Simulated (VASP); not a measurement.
**SrZn2Ge2 with PBEsol: from relaxation to properties**

Wanted: the relaxed cell of SrZn2Ge2 and its properties. The steps: relaxing cell and atoms (PBEsol), second relaxation, density, ELF and potential (PBEsol), band structure (PBEsol), density of states (PBEsol) and optical spectrum (PBEsol). The start is a computed cell from the Materials Project.

Calculated with VASP 6.6.1; PBEsol; plane waves and PAW (Sr_sv, Zn, Ge_d).

### Step 1. The starting structure

Before any relaxation, the start is as follows. The structure is tetragonal, space group I4/mmm (No. 139). Conventional cell: a = 4.390 Å, b = 4.390 Å, c = 10.525 Å, α = 90.00°, β = 90.00°, γ = 90.00°. Nearest to Sr lie 8 Ge at 3.35 Å and 8 Zn at 3.43 Å. Nearest to Zn lie 4 Ge at 2.58 Å and 4 Zn at 3.10 Å and 4 Sr at 3.43 Å. Ge has 1 Ge at 2.53 Å and 4 Zn at 2.58 Å and 4 Sr at 3.35 Å nearest. Farther neighbours are not listed.

### Step 2. Relaxing cell and atoms (PBEsol)

Properties are meant for the cell that this level of theory prefers, so cell and atoms are relaxed first (ISIF = 3) until forces and stress are small; EDIFFG sets the threshold. PBEsol restores the gradient expansion of exchange and is tuned for the cells of solids.

INCAR

```
SYSTEM = SrZn2Ge2
PREC = Accurate
ENCUT = 410
EDIFF = 1E-06
NELM = 100
ISMEAR = 1
SIGMA = 0.2
LREAL = .FALSE.
ALGO = Normal
GGA = PS
NBANDS = 38
LORBIT = 11
LWAVE = .FALSE.
LCHARG = .FALSE.
KPAR = 4
IBRION = 2
NSW = 60
ISIF = 3
EDIFFG = -0.01
```

POSCAR

```
SrZn2Ge2
1.0
   -4.3898491574      0.0000000000      0.0000000000
    0.0000000000      4.3898491574      0.0000000000
    2.1949245787     -2.1949245787     -5.2624946394
Sr Zn Ge
1 2 2
Direct
    0.0000000000      0.0000000000      0.0000000000
    0.2500000000      0.7500000000      0.5000000000
    0.7500000000      0.2500000000      0.5000000000
    0.3795852700      0.3795852700      0.7591705400
    0.6204147300      0.6204147300      0.2408294600
```

KPOINTS

```
Automatic mesh
0
Gamma
7 7 7
0 0 0
```

Potentials, in the order of the species: Sr_sv, Zn and Ge_d (PBE family, release 64).

Command:

```console
$ mpirun -np 4 vasp_std
```

The log of the run:

```text
[banner, memory and clock lines left out]
running    4 mpi-ranks, on    1 nodes
 distrk:  each k-point on    1 cores,    4 groups
 distr:  one band on    1 cores,    1 groups

 POSCAR found type information on POSCAR SrZnGe
 POSCAR found :  3 types and       5 ions
|                                                                             |
|               ----> ADVICE to this user running VASP <----                  |
|                                                                             |
|     You enforced a specific xc type in the INCAR file but a different       |
|     [... a line on the potential file left out ...]
|     I HOPE YOU KNOW WHAT YOU ARE DOING!                                     |
|                                                                             |

 LDA part: xc-table for (Slater+PW92), standard interpolation
 POSCAR, INCAR and KPOINTS ok, starting setup
 FFT: planning ... GRIDC
 FFT: planning ... GRID_SOFT
 FFT: planning ... GRID
 WAVECAR not read
 entering main loop
       N       E                     dE             d eps       ncg     rms          rms(c)
DAV:   1     0.533624517164E+03    0.53362E+03   -0.26091E+04  3496   0.313E+03
DAV:   2     0.685680627361E+02   -0.46506E+03   -0.44837E+03  3040   0.739E+02
DAV:   3    -0.132869997169E+02   -0.81855E+02   -0.80764E+02  3304   0.197E+02
DAV:   4    -0.175517380033E+02   -0.42647E+01   -0.42428E+01  3982   0.493E+01
DAV:   5    -0.177213384302E+02   -0.16960E+00   -0.16947E+00  4684   0.869E+00    0.183E+01
DAV:   6    -0.168986992095E+02    0.82264E+00   -0.41254E+00  4192   0.294E+01    0.104E+01
DAV:   7    -0.168515866894E+02    0.47113E-01   -0.98574E-01  3740   0.971E+00    0.371E+00
DAV:   8    -0.168413800774E+02    0.10207E-01   -0.82788E-02  4288   0.298E+00    0.699E-01
DAV:   9    -0.168399500478E+02    0.14300E-02   -0.11028E-02  4236   0.636E-01    0.167E-01
DAV:  10    -0.168399114589E+02    0.38589E-04   -0.15247E-03  3986   0.273E-01    0.758E-02
DAV:  11    -0.168399212668E+02   -0.98079E-05   -0.17924E-04  3738   0.109E-01    0.172E-02
DAV:  12    -0.168399233320E+02   -0.20652E-05   -0.16903E-05  3350   0.318E-02    0.806E-03
DAV:  13    -0.168399239035E+02   -0.57154E-06   -0.27831E-06  3178   0.151E-02
   1 F= -.16839924E+02 E0= -.16839747E+02  d E =-.168399E+02
 curvature:   0.00 expect dE= 0.000E+00 dE for cont linesearch  0.000E+00
 trial: gam= 0.00000 g(F)=  0.772E-05 g(S)=  0.286E-01 ort = 0.000E+00 (trialstep = 0.100E+01)
 search vector abs. value=  0.286E-01
 bond charge predicted
       N       E                     dE             d eps       ncg     rms          rms(c)
DAV:   1    -0.174448570643E+02   -0.60493E+00   -0.82055E+00  3536   0.361E+01    0.540E+00
DAV:   2    -0.169663173234E+02    0.47854E+00   -0.18577E+00  3572   0.209E+01    0.211E+00
DAV:   3    -0.168795562506E+02    0.86761E-01   -0.13234E-01  4706   0.463E+00    0.104E+00
DAV:   4    -0.168544078217E+02    0.25148E-01   -0.42999E-02  4714   0.142E+00    0.563E-01
DAV:   5    -0.168539443101E+02    0.46351E-03   -0.41019E-03  4118   0.463E-01    0.449E-01
DAV:   6    -0.168534185267E+02    0.52578E-03   -0.10014E-03  4660   0.312E-01    0.781E-02
DAV:   7    -0.168534121497E+02    0.63770E-05   -0.30034E-04  3806   0.157E-01    0.888E-02
DAV:   8    -0.168534132755E+02   -0.11258E-05   -0.51291E-05  3692   0.584E-02    0.153E-02
DAV:   9    -0.168534087941E+02    0.44813E-05   -0.12924E-05  3942   0.379E-02    0.676E-03
DAV:  10    -0.168534087659E+02    0.28249E-07   -0.10332E-06  2358   0.549E-03
   2 F= -.16853409E+02 E0= -.16853546E+02  d E =-.134849E-01
[...]
3 F= -.16853506E+02 E0= -.16853616E+02  d E =-.135820E-01
[...]
4 F= -.16853493E+02 E0= -.16853592E+02  d E =-.135692E-01
[...]
5 F= -.16854034E+02 E0= -.16854435E+02  d E =-.540509E-03
 trial-energy change:   -0.000541  1 .order   -0.000551   -0.000680   -0.000421
 step:   2.5731(harm=  2.5731)  dis= 0.00586  next Energy=   -16.854387 (dE=-0.894E-03)
 bond charge predicted
       N       E                     dE             d eps       ncg     rms          rms(c)
DAV:   1    -0.168585500220E+02   -0.45166E-02   -0.21586E-01  3628   0.304E+00    0.437E-01
DAV:   2    -0.168558525999E+02    0.26974E-02   -0.52996E-03  3760   0.794E-01    0.257E-01
DAV:   3    -0.168544067125E+02    0.14459E-02   -0.17947E-03  4024   0.419E-01    0.478E-02
DAV:   4    -0.168544182070E+02   -0.11495E-04   -0.44036E-04  3364   0.160E-01    0.271E-02
DAV:   5    -0.168544177762E+02    0.43077E-06   -0.28403E-05  3948   0.407E-02    0.132E-02
DAV:   6    -0.168544179530E+02   -0.17674E-06   -0.25555E-06  2742   0.137E-02
   6 F= -.16854418E+02 E0= -.16855265E+02  d E =-.924888E-03
 curvature:  -1.12 expect dE=-0.245E-04 dE for cont linesearch -0.210E-05
 trial: gam= 0.00963 g(F)=  0.436E-05 g(S)=  0.176E-04 ort = 0.337E-04 (trialstep = 0.130E+01)
 search vector abs. value=  0.226E-04
 reached required accuracy - stopping structural energy minimisation
```

Run time: 70 s. Hardware: 4 MPI ranks of AMD EPYC 9R45, shared host; peak memory 0.99 GiB; 4.5 min of CPU time.

The logs omit lines about the potential files and the build; timing stands in the text.

OUTCAR, selected parts (step 2):

```text
ion  position               nearest neighbor table
   1  0.000  0.000  0.000-   5 3.35   5 3.35   5 3.35   4 3.35   5 3.35   4 3.35   4 3.35   4 3.35
                             3 3.43   2 3.43   3 3.43   2 3.43   3 3.43   3 3.43   2 3.43   2 3.43
   2  0.250  0.750  0.500-   4 2.58   4 2.58   5 2.58   5 2.58   1 3.43   1 3.43   1 3.43   1 3.43

  LATTYP: Found a body centered tetragonal cell.
 ALAT       =     4.3898491574
 C/A-ratio  =     2.3975742449

 Subroutine GETGRP returns: Found 16 space group operations
 (whereof 16 operations were pure point group operations)

The static configuration has the point symmetry D_4h.

 Found     40 irreducible k-points:

   k-points           NKPTS =     40   k-points in BZ     NKDIM =     40   number of bands    NBANDS=     38

   dimension x,y,z NGX =    30 NGY =   30 NGZ =   40
   dimension x,y,z NGXF=    60 NGYF=   60 NGZF=   80

   ENCUT  =  410.0 eV  30.13 Ry    5.49 a.u.   7.25  7.25 10.09*2*pi/ulx,y,z

   NELECT =      62.0000    total number of electrons

 k-points in reciprocal lattice and weights: Automatic mesh
   0.00000000  0.00000000  0.00000000       0.003
   0.14285714  0.00000000 -0.00000000       0.023
   0.28571429  0.00000000  0.00000000       0.023
   0.42857143  0.00000000  0.00000000       0.023
   0.14285714  0.14285714 -0.00000000       0.023
   0.28571429  0.14285714  0.00000000       0.047
   0.42857143  0.14285714 -0.00000000       0.047
  -0.42857143  0.14285714 -0.00000000       0.047
  -0.28571429  0.14285714  0.00000000       0.047
[...]
0.00000000  0.00000000  0.42857143       0.006
   0.14285714  0.00000000  0.42857143       0.012

 average (electrostatic) potential at core
       1 -36.6042       2 -35.1660       3 -35.1660       4 -74.2131       5 -74.2131

 E-fermi :   4.7127

 k-point     1 :       0.0000    0.0000    0.0000
  band No.  band energies     occupation
    ...
     29       2.2385      2.00000
     30       4.2723      2.00789
     31       4.2980      2.01251
     32       4.2980      2.01251
     33       4.6188      1.70613
     34       6.1871     -0.00000
     35       6.9193     -0.00000
     36       8.3318     -0.00000
     37       9.3628      0.00000
     38      10.2386      0.00000

 k-point     2 :       0.1429    0.0000   -0.0000
  band No.  band energies     occupation
    ...
     27      -0.4707      2.00000
     28       1.4017      2.00000
     29       2.4079      2.00000
     30       3.2102      2.00000
     31       4.1023      2.00014
     32       4.8771      0.00907
     33       5.6425     -0.00000
     34       6.4420     -0.00000
     35       7.9073     -0.00000
     36       8.7572      0.00000
    ...

 k-point     3 :       0.2857    0.0000    0.0000
  band No.  band energies     occupation
    ...
     27      -0.3198      2.00000
     28       0.5132      2.00000
     29       2.6518      2.00000
     30       2.7234      2.00000
     31       3.9512      2.00000
     32       5.1896     -0.00383
     33       6.3007     -0.00000
     34       7.1164     -0.00000
     35       8.3599     -0.00000
     36       8.5958     -0.00000
    ...

  Total       -0.0011877     -0.0011877      0.0426219      0.0000000      0.0000000     -0.0000000
  in kB       -0.0192600     -0.0192600      0.6911607      0.0000000      0.0000000     -0.0000000
  external PRESSURE =       0.2175469 kB  Pullay stress =       0.0000000 kB

  energy-cutoff  :      410.00
  volume of cell :       98.80
      direct lattice vectors                 reciprocal lattice vectors
    -4.337251266  0.000000000 -0.000000000    -0.230560772  0.000000000 -0.095199496
     0.000000000  4.337251266  0.000000000     0.000000000  0.230560772 -0.095199496
     2.168625633 -2.168625633 -5.252128653     0.000000000  0.000000000 -0.190398992

 POSITION                                       TOTAL-FORCE (eV/Angst)
 -----------------------------------------------------------------------------------
     -0.00000      0.00000     -0.00000         0.000000     -0.000000      0.000000
      0.00000      2.16863     -2.62606        -0.000000      0.000000      0.000000
     -2.16863      0.00000     -2.62606         0.000000     -0.000000      0.000000
      0.00000      0.00000     -3.99276         0.000000     -0.000000      0.006720
     -2.16863      2.16863     -1.25937         0.000000     -0.000000     -0.006720
 -----------------------------------------------------------------------------------
    total drift:                                0.000000     -0.000000     -0.000000

  FREE ENERGIE OF THE ION-ELECTRON SYSTEM (eV)
  ---------------------------------------------------
  free  energy   TOTEN  =       -16.8544179530 eV

  energy  without entropy=      -16.8569595699  energy(sigma->0) =      -16.85526516

 reached required accuracy - stopping structural energy minimisation

 total charge
# of ion       s       p       d       tot
------------------------------------------
    1        2.009   5.734   0.259   8.001
    2        0.604   0.477   9.728  10.809
    3        0.604   0.477   9.728  10.809
    4        1.131   1.263  10.009  12.403
    5        1.131   1.263  10.009  12.403
--------------------------------------------------
tot          5.478   9.213  39.732  54.424

[... 3 further parts left out ...]
```

The PAW data sets were made with PBE, which is usual practice but a small mismatch for other functionals. The run keeps the 16 symmetry operations of its start, so it cannot find a distortion of lower symmetry.

The steps of the relaxation:

```tsv
step	energy less that of the first step (eV)	largest force (eV/Å)	pressure (GPa)	volume (Å³)
1	0.0000	0.0089	-1.53	101.41
2	-0.0135	0.0537	0.20	98.59
3	-0.0136	0.0484	0.10	98.81
4	-0.0136	0.0464	-0.16	98.89
5	-0.0141	0.0266	0.00	98.86
6	-0.0145	0.0067	0.02	98.80
```

```tsv
conventional cell, symmetrised	before	after	change
a (Å)	4.390	4.337	-1.2 %
b (Å)	4.390	4.337	-1.2 %
c (Å)	10.525	10.504	-0.2 %
volume (Å³/atom)	20.28	19.76	-2.6 %
```

Final coordinates:

```cif
data_structure
_symmetry_space_group_name_H-M 'P 1'
_symmetry_Int_Tables_number 1
_cell_length_a 4.3373
_cell_length_b 4.3373
_cell_length_c 6.0820
_cell_angle_alpha 110.889
_cell_angle_beta 110.889
_cell_angle_gamma 90.000
_cell_volume 98.80
loop_
_atom_site_label
_atom_site_type_symbol
_atom_site_fract_x
_atom_site_fract_y
_atom_site_fract_z
_atom_site_occupancy
Sr1 Sr 0.00000 0.00000 0.00000 1
Zn2 Zn 0.25000 0.75000 0.50000 1
Zn3 Zn 0.75000 0.25000 0.50000 1
Ge4 Ge 0.38011 0.38011 0.76022 1
Ge5 Ge 0.61989 0.61989 0.23978 1
```

Numbers from this step:

* electrons: 62
* bands: 38
* irreducible k-points: 40
* symmetry operations: 16
* free energy (TOTEN): -16.85 eV
* energy at zero smearing: -16.86 eV
* Fermi energy: 4.713 eV
* pressure: 0.02175 GPa
* metallic: yes
* SCF cycles over all ionic steps: 48

It ends with a largest force of 0.007 eV/Å and a pressure of 0.02 GPa.

### Step 3. Second relaxation

A relaxation keeps the plane waves of the cell it began with, so it is repeated from the new cell, on a basis made for it.

INCAR is that of step 2.

POSCAR

```
SrZn2Ge2
1.0
   -4.3372512661      0.0000000000      0.0000000000
    0.0000000000      4.3372512661      0.0000000000
    2.1686256331     -2.1686256331     -5.2521286527
Sr Zn Ge
1 2 2
Direct
    0.0000000000      0.0000000000      0.0000000000
    0.2500000000      0.7500000000      0.5000000000
    0.7500000000      0.2500000000      0.5000000000
    0.3801084101      0.3801084101      0.7602168202
    0.6198915899      0.6198915899      0.2397831798
```

KPOINTS is that of step 2.

Command:

```console
$ mpirun -np 4 vasp_std
```

The log of the run:

```text
[banner, memory and clock lines left out]
running    4 mpi-ranks, on    1 nodes
 distrk:  each k-point on    1 cores,    4 groups
 distr:  one band on    1 cores,    1 groups

 POSCAR found type information on POSCAR SrZnGe
 POSCAR found :  3 types and       5 ions
 [... a notice as in an earlier step ...]

 LDA part: xc-table for (Slater+PW92), standard interpolation
 POSCAR, INCAR and KPOINTS ok, starting setup
 FFT: planning ... GRIDC
 FFT: planning ... GRID_SOFT
 FFT: planning ... GRID
 WAVECAR not read
 entering main loop
       N       E                     dE             d eps       ncg     rms          rms(c)
DAV:   1     0.535038449902E+03    0.53504E+03   -0.26002E+04  3480   0.316E+03
DAV:   2     0.695925693478E+02   -0.46545E+03   -0.44906E+03  3040   0.747E+02
DAV:   3    -0.132222417297E+02   -0.82815E+02   -0.81666E+02  3304   0.198E+02
DAV:   4    -0.176106028039E+02   -0.43884E+01   -0.43643E+01  3972   0.501E+01
DAV:   5    -0.177823778807E+02   -0.17178E+00   -0.17165E+00  4632   0.888E+00    0.194E+01
DAV:   6    -0.169122052936E+02    0.87017E+00   -0.44029E+00  4250   0.310E+01    0.109E+01
DAV:   7    -0.168614777719E+02    0.50728E-01   -0.10667E+00  3710   0.104E+01    0.389E+00
DAV:   8    -0.168499818979E+02    0.11496E-01   -0.91777E-02  4252   0.317E+00    0.723E-01
DAV:   9    -0.168485248103E+02    0.14571E-02   -0.12154E-02  4228   0.671E-01    0.173E-01
DAV:  10    -0.168484789692E+02    0.45841E-04   -0.16598E-03  3984   0.289E-01    0.804E-02
DAV:  11    -0.168484876859E+02   -0.87167E-05   -0.20779E-04  3740   0.116E-01    0.186E-02
DAV:  12    -0.168484900031E+02   -0.23172E-05   -0.19213E-05  3646   0.338E-02    0.892E-03
DAV:  13    -0.168484906251E+02   -0.62197E-06   -0.30379E-06  3268   0.158E-02
   1 F= -.16848491E+02 E0= -.16849337E+02  d E =-.168485E+02
 curvature:   0.00 expect dE= 0.000E+00 dE for cont linesearch  0.000E+00
 trial: gam= 0.00000 g(F)=  0.420E-05 g(S)=  0.259E-04 ort = 0.000E+00 (trialstep = 0.100E+01)
 search vector abs. value=  0.301E-04
 bond charge predicted
       N       E                     dE             d eps       ncg     rms          rms(c)
DAV:   1    -0.168486740525E+02   -0.18405E-03   -0.44165E-03  3680   0.595E-01    0.923E-02
DAV:   2    -0.168485558707E+02    0.11818E-03   -0.49219E-04  3578   0.294E-01    0.462E-02
DAV:   3    -0.168485149901E+02    0.40881E-04   -0.47762E-05  4242   0.806E-02    0.211E-02
DAV:   4    -0.168485055989E+02    0.93912E-05   -0.18305E-05  4438   0.334E-02    0.926E-03
DAV:   5    -0.168485056190E+02   -0.20089E-07   -0.34284E-06  3090   0.161E-02
   2 F= -.16848506E+02 E0= -.16849385E+02  d E =-.149939E-04
 trial-energy change:   -0.000015  1 .order   -0.000013   -0.000030    0.000004
 step:   0.8785(harm=  0.8785)  dis= 0.00028  next Energy=   -16.848504 (dE=-0.132E-04)
 reached required accuracy - stopping structural energy minimisation
```

Run time: 28 s. Hardware: 4 MPI ranks; peak memory 0.97 GiB; 1.7 min of CPU time.

OUTCAR, selected parts (step 3):

```text
  LATTYP: Found a body centered tetragonal cell.
 ALAT       =     4.3372512661
 C/A-ratio  =     2.4218696730

The static configuration has the point symmetry D_4h.

 Found     40 irreducible k-points:

   ENCUT  =  410.0 eV  30.13 Ry    5.49 a.u.   7.16  7.16 10.04*2*pi/ulx,y,z

   NELECT =      62.0000    total number of electrons

 E-fermi :   4.7109

 k-point     1 :       0.0000    0.0000    0.0000
  band No.  band energies     occupation
    ...
     29       2.2369      2.00000
     30       4.2710      2.00797
     31       4.2983      2.01297
     32       4.2983      2.01297
     33       4.6182      1.69884
     34       6.1840     -0.00000
     35       6.9163     -0.00000
     36       8.3312     -0.00000
     37       9.3603      0.00000
     38      10.2336      0.00000

 k-point     2 :       0.1429    0.0000    0.0000
  band No.  band energies     occupation
    ...
     27      -0.4722      2.00000
     28       1.3995      2.00000
     29       2.4065      2.00000
     30       3.2093      2.00000
     31       4.1025      2.00015
     32       4.8760      0.00738
     33       5.6411     -0.00000
     34       6.4398     -0.00000
     35       7.9046     -0.00000
     36       8.7561      0.00000
    ...

  Total       -0.0442542     -0.0442542     -0.0203352      0.0000000     -0.0000000      0.0000000
  in kB       -0.7173775     -0.7173775     -0.3296408      0.0000000     -0.0000000      0.0000000
  external PRESSURE =      -0.5881320 kB  Pullay stress =       0.0000000 kB

  energy-cutoff  :      410.00
  volume of cell :       98.84
      direct lattice vectors                 reciprocal lattice vectors
    -4.336951586  0.000000000  0.000000000    -0.230576704  0.000000000 -0.095152864
     0.000000000  4.336951586  0.000000000    -0.000000000  0.230576704 -0.095152864
     2.168475793 -2.168475793 -5.254702592    -0.000000000  0.000000000 -0.190305728

 POSITION                                       TOTAL-FORCE (eV/Angst)
 -----------------------------------------------------------------------------------
     -4.33695      4.33695      0.00000         0.000000      0.000000      0.000000
      0.00000      2.16848     -2.62735        -0.000000      0.000000      0.000000
     -2.16848     -0.00000     -2.62735         0.000000      0.000000     -0.000000
      0.00000     -0.00000     -3.99439         0.000000     -0.000000     -0.000486
     -2.16848      2.16848     -1.26031        -0.000000      0.000000      0.000486
 -----------------------------------------------------------------------------------
    total drift:                               -0.000000      0.000000      0.000000

  FREE ENERGIE OF THE ION-ELECTRON SYSTEM (eV)
  ---------------------------------------------------
  free  energy   TOTEN  =       -16.8485056190 eV

  energy  without entropy=      -16.8511447084  energy(sigma->0) =      -16.84938532

 total charge
# of ion       s       p       d       tot
------------------------------------------
    1        2.009   5.733   0.258   8.000
    2        0.603   0.477   9.728  10.808
    3        0.603   0.477   9.728  10.808
    4        1.132   1.263  10.008  12.402
    5        1.132   1.263  10.008  12.402
--------------------------------------------------
tot          5.479   9.211  39.731  54.421

[... 4 parts as in an earlier step ...]

[... 7 further parts left out ...]
```

Little changed from the start: no atom moved by 0.005 Å and no cell edge by 0.1 %.

This step gave:

- energy at zero smearing: -16.85 eV
- Fermi energy: 4.711 eV
- pressure: -0.05881 GPa
- SCF cycles over all ionic steps: 18

It ends with forces under 0.001 eV/Å and a pressure of -0.06 GPa. The volume moved by only 0.04 %, so the volume is settled.

(Part 1 of 3 ends here.)

[Lines on the potential files, build, host, timing and source positions are cut from VASP's logs without a mark.]

[Logs are printed without paths, hosts, clocks, repeated set-up lines and the standing remarks that a program may print on its own settings, such as how far it seeks lower states.]

[Hosts, paths, dates, database ids (printed as entryN), source tags and the programs' standing remarks are cut or masked in the printed files.]

[A measured line is paired with the nearest computed mode of its activity, which favours agreement.]

[In band tables of VASP the shares of atoms and orbitals are scaled to a sum of 1 inside the atoms' spheres.]
